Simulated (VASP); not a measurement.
Input for VASP

**INCAR**
```
SYSTEM = AuZn
PREC = Accurate
ENCUT = 400
EDIFF = 1E-6
NELM = 100
ALGO = Normal
LREAL = .FALSE.
LASPH = .TRUE.
ISMEAR = 1
SIGMA = 0.1
GGA = PE
LMAXMIX = 6
LWAVE = .FALSE.
LCHARG = .FALSE.
ISIF = 2
IBRION = 2
NSW = 2
EDIFFG = -0.01
```

File POSCAR:
```
AuZn
1
    3.2130000000     0.0000000000     0.0000000000
    0.0000000000     3.2130000000     0.0000000000
    0.0000000000     0.0000000000     3.2130000000
Zn Au
1 1
Direct
  0.5373482726   0.5155617803   0.5000000000
  0.0000000000   0.0000000000   0.0000000000
```

**KPOINTS**
```
Automatic mesh
0
Gamma
9 9 9
0 0 0
```

POTCAR, in this order: Zn Au (PBE.64 set). Program: vasp_std.

### Question
Does this input run properly? What does VASP do?

### Answer
There is a fault: NSW is too small for the relaxation to finish. The run did not converge; its last values are not results. Against the sound run, the energy per atom (σ→0) goes up by 0.006 eV/atom; the pressure rises by 0.38 GPa; the largest force rises by 0.242 eV/Å.

### standard output
```
 POSCAR found type information on POSCAR ZnAu
 POSCAR found :  2 types and       2 ions
 Reading from existing POTCAR
 Reading from existing POTCAR
 LDA part: xc-table for (Slater+PW92), standard interpolation
 POSCAR, INCAR and KPOINTS ok, starting setup
 WAVECAR not read
 entering main loop
       N       E                     dE             d eps       ncg     rms          rms(c)
DAV:   1     0.110048146654E+03    0.11005E+03   -0.10024E+04  6278   0.163E+03
DAV:   2    -0.165622978040E+01   -0.11170E+03   -0.10813E+03  6507   0.304E+02
DAV:   3    -0.511925260755E+01   -0.34630E+01   -0.34530E+01  7396   0.642E+01
DAV:   4    -0.514074459672E+01   -0.21492E-01   -0.21490E-01  7207   0.439E+00
DAV:   5    -0.514099938307E+01   -0.25479E-03   -0.25479E-03  7585   0.478E-01    0.734E+00
DAV:   6    -0.474599925936E+01    0.39500E+00   -0.14420E+00  6346   0.142E+01    0.480E+00
DAV:   7    -0.472281531250E+01    0.23184E-01   -0.30998E-02  8528   0.382E+00    0.263E+00
DAV:   8    -0.471476779025E+01    0.80475E-02   -0.10891E-02  7725   0.122E+00    0.162E-01
DAV:   9    -0.471479505486E+01   -0.27265E-04   -0.42412E-04  6787   0.228E-01    0.828E-02
DAV:  10    -0.471480253738E+01   -0.74825E-05   -0.56595E-05  7564   0.103E-01    0.164E-02
DAV:  11    -0.471480322656E+01   -0.68919E-06   -0.10742E-05  6892   0.741E-02    0.545E-03
DAV:  12    -0.471480301916E+01    0.20741E-06   -0.57702E-07  3425   0.207E-02
   1 F= -.47148030E+01 E0= -.47147085E+01  d E =-.471480E+01
 curvature:   0.00 expect dE= 0.000E+00 dE for cont linesearch  0.000E+00
 trial: gam= 0.00000 g(F)=  0.110E-01 g(S)=  0.000E+00 ort = 0.000E+00 (trialstep = 0.100E+01)
 search vector abs. value=  0.110E-01
 bond charge predicted
       N       E                     dE             d eps       ncg     rms          rms(c)
DAV:   1    -0.472265852992E+01   -0.78553E-02   -0.30458E+00  6150   0.135E+01    0.681E-02
DAV:   2    -0.472450440753E+01   -0.18459E-02   -0.18549E-02  7060   0.134E+00    0.733E-02
DAV:   3    -0.472449059443E+01    0.13813E-04   -0.25293E-04  7480   0.133E-01    0.680E-02
DAV:   4    -0.472440501395E+01    0.85580E-04   -0.97192E-05  6822   0.673E-02    0.351E-02
DAV:   5    -0.472438865923E+01    0.16355E-04   -0.22365E-04  6451   0.881E-02    0.200E-02
DAV:   6    -0.472438262577E+01    0.60335E-05   -0.11577E-05  6451   0.239E-02    0.925E-03
DAV:   7    -0.472438124028E+01    0.13855E-05   -0.67737E-06  6619   0.183E-02    0.432E-04
DAV:   8    -0.472438124082E+01   -0.54342E-09   -0.65104E-08  3299   0.238E-03
   2 F= -.47243812E+01 E0= -.47242259E+01  d E =-.957822E-02
 trial-energy change:   -0.009578  1 .order   -0.009581   -0.011008   -0.008154
 step:   3.8572(harm=  3.8572)  dis= 0.05739  next Energy=    -4.736033 (dE=-0.212E-01)
```

**OUTCAR**
```
------------------------ aborting loop because EDIFF is reached ----------------------------------------
  FORCE on cell =-STRESS in cart. coord.  units (eV):
  Direction    XX          YY          ZZ          XY          YZ          ZX
  --------------------------------------------------------------------------------------
  Total       -0.4879659     -0.4483556     -0.4401285      0.0571964      0.0000000      0.0000000
  in kB      -23.5704498    -21.6571341    -21.2597390      2.7627843      0.0000000      0.0000000
  external PRESSURE =     -22.1624410 kB  Pullay stress =       0.0000000 kB
  volume of cell :       33.17
      direct lattice vectors                 reciprocal lattice vectors
     3.213000000  0.000000000  0.000000000     0.311235605  0.000000000  0.000000000
     0.000000000  3.213000000  0.000000000     0.000000000  0.311235605  0.000000000
     0.000000000  0.000000000  3.213000000     0.000000000  0.000000000  0.311235605
 POSITION                                       TOTAL-FORCE (eV/Angst)
 -----------------------------------------------------------------------------------
      1.71162      1.64985      1.60650        -0.230476     -0.097506      0.000000
      0.01488      0.00665      0.00000         0.230476      0.097506      0.000000
 -----------------------------------------------------------------------------------
    total drift:                               -0.000067      0.000509     -0.000036
  FREE ENERGIE OF THE ION-ELECTRON SYSTEM (eV)
  ---------------------------------------------------
  free  energy   TOTEN  =        -4.7243812408 eV

  energy  without entropy=       -4.7239152125  energy(sigma->0) =       -4.72422590
```
(Selected blocks of OUTCAR.)

To mend it, set NSW = 40.

The mended run (PBE GGA, plane waves, VASP's PBE PAW potentials (set 64)) converges, and its OSZICAR ends with
```
   4 F= -.47365182E+01 E0= -.47362875E+01  d E =-.217152E-01
```

The compound is AuZn in the CsCl type structure. In the starting cell atoms are displaced from their ideal sites. The electron count is odd and the run is not spin-polarised, which forces a metal.
